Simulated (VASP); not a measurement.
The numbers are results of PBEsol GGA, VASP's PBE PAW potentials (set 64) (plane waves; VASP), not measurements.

A VASP calculation is set up with these files.

INCAR:
```
ALGO  =  Normal
EDIFF  =  1E-7
ENCUT  =  520
GGA  =  PS
ISIF  =  2
ISMEAR  =  -5
LASPH  =  T
LCHARG  =  T
LEFG  =  T
LORBIT  =  11
LREAL  =  F
LWAVE  =  F
NEDOS  =  601
NELM  =  100
PREC  =  Accurate
SYSTEM  =  LiC
```

KPOINTS:
```
kpoints
0
G
9 9 9
```

### POSCAR
```
LiC
1
   -1.7880165473     2.4015161959     2.6528838054
    1.7880165473    -2.4015161959     2.6528838054
    1.7880165473     2.4015161959    -2.6528838054
Li C
2 2
Direct
  0.7389051985   0.2389051985   0.5000000000
  0.2610948015   0.7610948015   0.5000000000
  0.8689617678   0.0000000000   0.8689617678
  0.1310382322   0.0000000000   0.1310382322
```

POTCAR, in this order: Li_sv C (PBE.64 set). Program: vasp_std.

Output

**OUTCAR**
```
 ion  position               nearest neighbor table
   1  0.739  0.239  0.500-   3 2.18   4 2.18   2 2.54
   2  0.261  0.761  0.500-   3 2.18   4 2.18   1 2.54
   3  0.869  0.000  0.869-   4 1.26   1 2.18   2 2.18
   4  0.131  0.000  0.131-   3 1.26   2 2.18   1 2.18
  LATTYP: Found a body centered orthorhombic cell.
 ALAT       =     3.5760330946
 B/A-ratio  =     1.3431174334
 C/A-ratio  =     1.4837020437
 Subroutine PRICEL returns:
 Original cell was already a primitive cell.
 Subroutine GETGRP returns: Found  8 space group operations
The static configuration has the point symmetry D_2h.
The dynamic configuration has the point symmetry D_2h.
 Subroutine INISYM returns: Found  8 space group operations
 Subroutine IBZKPT returns following result:
 Found    125 irreducible k-points:

 Following reciprocal coordinates:
            Coordinates               Weight
  0.000000  0.000000  0.000000      1.000000
  0.111111 -0.000000  0.000000      4.000000
  0.222222 -0.000000  0.000000      4.000000
  0.333333 -0.000000  0.000000      4.000000
  0.444444 -0.000000  0.000000      4.000000
 -0.000000  0.111111  0.000000      4.000000
  0.111111  0.111111  0.000000      8.000000
  0.222222  0.111111  0.000000      8.000000
  0.333333  0.111111  0.000000      8.000000
  0.444444  0.111111  0.000000      8.000000
 -0.444444  0.111111 -0.000000      8.000000
 -0.333333  0.111111 -0.000000      8.000000
 -0.222222  0.111111 -0.000000      8.000000
 -0.111111  0.111111 -0.000000      4.000000
  0.000000  0.222222  0.000000      4.000000
  0.111111  0.222222  0.000000      8.000000
  0.222222  0.222222  0.000000      8.000000
  0.333333  0.222222  0.000000      8.000000
  0.444444  0.222222  0.000000      8.000000
 -0.444444  0.222222 -0.000000      8.000000
 -0.333333  0.222222 -0.000000      8.000000
 -0.222222  0.222222 -0.000000      4.000000
 -0.111111  0.222222  0.000000      8.000000
  0.000000  0.333333  0.000000      4.000000
  0.111111  0.333333  0.000000      8.000000
  0.222222  0.333333  0.000000      8.000000
  0.333333  0.333333  0.000000      8.000000
  0.444444  0.333333  0.000000      8.000000
 -0.444444  0.333333 -0.000000      8.000000
 -0.333333  0.333333 -0.000000      4.000000
 -0.222222  0.333333 -0.000000      8.000000
 -0.111111  0.333333  0.000000      8.000000
  0.000000  0.444444  0.000000      4.000000
  0.111111  0.444444  0.000000      8.000000
  0.222222  0.444444  0.000000      8.000000
  0.333333  0.444444  0.000000      8.000000
  0.444444  0.444444  0.000000      8.000000
 -0.444444  0.444444 -0.000000      4.000000
 -0.333333  0.444444 -0.000000      8.000000
 -0.222222  0.444444  0.000000      8.000000
   k-points           NKPTS =    125   k-points in BZ     NKDIM =    125   number of bands    NBANDS=     11
   number of dos      NEDOS =    601   number of ions     NIONS =      4
   total plane-waves  NPLWV =  27000
   dimension x,y,z NGX =    30 NGY =   30 NGZ =   30
   dimension x,y,z NGXF=    60 NGYF=   60 NGZF=   60
   ions per type =               2   2
   PREC   = accura    normal or accurate (medium, high low for compatibility)
   ISTART =      0    job   : 0-new  1-cont  2-samecut
   ICHARG =      2    charge: 1-file 2-atom 10-const
   ISPIN  =      1    spin polarized calculation?
   LNONCOLLINEAR =      F non collinear calculations
   LSORBIT =      F    spin-orbit coupling
   INIWAV =      1    electr: 0-lowe 1-rand  2-diag
   ENCUT  =  520.0 eV  38.22 Ry    6.18 a.u.   7.44  7.44  7.44*2*pi/ulx,y,z
   NELM   =    100;   NELMIN=  2; NELMDL= -5     # of ELM steps
...
```

**OSZICAR**
```
       N       E                     dE             d eps       ncg     rms          rms(c)
DAV:   1     0.384631806843E+02    0.38463E+02   -0.63947E+03  2750   0.125E+03
DAV:   2    -0.184081174547E+02   -0.56871E+02   -0.54755E+02  3450   0.230E+02
DAV:   3    -0.250487434845E+02   -0.66406E+01   -0.66188E+01  4870   0.594E+01
DAV:   4    -0.253099692605E+02   -0.26123E+00   -0.26102E+00  3820   0.128E+01
DAV:   5    -0.253161502820E+02   -0.61810E-02   -0.61809E-02  4220   0.180E+00    0.775E+00
DAV:   6    -0.231642405231E+02    0.21519E+01   -0.39838E+00  2794   0.122E+01    0.358E+00
DAV:   7    -0.229607107487E+02    0.20353E+00   -0.13873E+00  3907   0.730E+00    0.166E+00
DAV:   8    -0.229697577454E+02   -0.90470E-02   -0.17976E-01  3201   0.317E+00    0.419E-01
DAV:   9    -0.229631261876E+02    0.66316E-02   -0.34178E-02  3202   0.116E+00    0.143E-01
DAV:  10    -0.229638200805E+02   -0.69389E-03   -0.26796E-03  3811   0.411E-01    0.355E-02
DAV:  11    -0.229638748031E+02   -0.54723E-04   -0.20592E-04  3613   0.113E-01    0.199E-02
DAV:  12    -0.229638735300E+02    0.12731E-05   -0.14582E-05  3558   0.320E-02    0.460E-03
DAV:  13    -0.229638738346E+02   -0.30464E-06   -0.18576E-06  3412   0.110E-02    0.241E-03
DAV:  14    -0.229638738789E+02   -0.44306E-07   -0.18646E-07  3165   0.423E-03
   1 F= -.22963874E+02 E0= -.22963874E+02  d E =0.000000E+00
```

**OUTCAR**
```
------------------------ aborting loop because EDIFF is reached ----------------------------------------
  FORCE on cell =-STRESS in cart. coord.  units (eV):
  Direction    XX          YY          ZZ          XY          YZ          ZX
  --------------------------------------------------------------------------------------
  Total       -0.0129029      0.0321635      0.0042120     -0.0000000      0.0000000      0.0000000
  in kB       -0.4536934      1.1309369      0.1481027     -0.0000000      0.0000000      0.0000000
  external PRESSURE =       0.2751154 kB  Pullay stress =       0.0000000 kB
  volume of cell :       45.57
      direct lattice vectors                 reciprocal lattice vectors
    -1.788016547  2.401516196  2.652883805     0.000000000  0.208201802  0.188474142
     1.788016547 -2.401516196  2.652883805     0.279639470  0.000000000  0.188474142
     1.788016547  2.401516196 -2.652883805     0.279639470  0.208201802  0.000000000
  FREE ENERGIE OF THE ION-ELECTRON SYSTEM (eV)
  ---------------------------------------------------
  free  energy   TOTEN  =       -22.9638738789 eV

  energy  without entropy=      -22.9638738789  energy(sigma->0) =      -22.96387388

 total charge

# of ion       s       p       d       tot
------------------------------------------
    1        2.023   0.066   0.000   2.089
    2        2.023   0.066   0.000   2.089
    3        0.926   1.597   0.000   2.523
    4        0.926   1.597   0.000   2.523
--------------------------------------------------
tot          5.899   3.326   0.000   9.225
```
(Selected blocks of OUTCAR.)

The structure comes from a computed database's LiC entry (Immm); how it stands against other phases isn't given here. It was relaxed first.
